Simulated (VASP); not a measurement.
VASP input:

**KPOINTS**
```
Automatic mesh
0
Monkhorst-Pack
7 6 2
0 0 0
```

**INCAR**
```
SYSTEM = AlN
PREC = Accurate
ENCUT = 520
EDIFF = 1E-6
NELM = 100
ALGO = Normal
LREAL = .FALSE.
LASPH = .TRUE.
ISMEAR = 0
SIGMA = 0.05
GGA = PE
LWAVE = .FALSE.
LCHARG = .FALSE.
ISIF = 2
```

### POSCAR
```
AlN
1
    1.5550000000    -2.6933390000     0.0000000000
    1.5550000000     2.6933390000     0.0000000000
    0.0000000000     0.0000000000     4.9800000000
Al N
2 2
Direct
  0.6666670000   0.3333330000   0.5000000000
  0.3333330000   0.6666670000   0.0000000000
  0.6666670000   0.3333330000   0.8820000000
  0.3333330000   0.6666670000   0.3820000000
```

POTCAR, in this order: Al N (PBE.64 set). Program: vasp_std.

Question: One choice in this input is risky. Which, and does it do harm here?

Answer: The risk: the mesh has unequal divisions along equivalent axes and breaks the lattice's symmetry. Here it hardly touches the energy and pressure: the run (PBE GGA, plane waves, VASP's PBE PAW potentials (set 64)) gives -29.7709 eV per cell and 3.90 GPa, against -29.7702 eV and 3.88 GPa on a Gamma-centred 7 7 4 mesh. It does harm the band gap: the mesh misses Gamma, where both band edges lie, so the gap read from its k-points is 5.57 eV instead of 4.21 eV.
**OSZICAR**
```
       N       E                     dE             d eps       ncg     rms          rms(c)
DAV:   1     0.546239168051E+02    0.54624E+02   -0.77635E+03   504   0.120E+03
DAV:   2    -0.302424849192E+02   -0.84866E+02   -0.78981E+02   748   0.222E+02
DAV:   3    -0.344885759499E+02   -0.42461E+01   -0.42258E+01   656   0.548E+01
DAV:   4    -0.345234983705E+02   -0.34922E-01   -0.34916E-01   572   0.587E+00
DAV:   5    -0.345239829919E+02   -0.48462E-03   -0.48460E-03   648   0.701E-01    0.122E+01
DAV:   6    -0.297703662445E+02    0.47536E+01   -0.16893E+01   608   0.316E+01    0.426E+00
DAV:   7    -0.297818616584E+02   -0.11495E-01   -0.62400E-01   596   0.632E+00    0.290E+00
DAV:   8    -0.297749035270E+02    0.69581E-02   -0.74710E-02   572   0.289E+00    0.473E-01
DAV:   9    -0.297704027434E+02    0.45008E-02   -0.19348E-02   664   0.104E+00    0.240E-01
DAV:  10    -0.297709463594E+02   -0.54362E-03   -0.21667E-03   588   0.361E-01    0.128E-01
DAV:  11    -0.297708809051E+02    0.65454E-04   -0.19487E-04   604   0.112E-01    0.319E-02
DAV:  12    -0.297708829436E+02   -0.20385E-05   -0.77277E-06   564   0.288E-02    0.873E-03
DAV:  13    -0.297708827317E+02    0.21194E-06   -0.51754E-06   592   0.170E-02
   1 F= -.29770883E+02 E0= -.29770883E+02  d E =-.250227E-12
```

The compound is AlN in the wurtzite structure. The cell was not relaxed at this level.
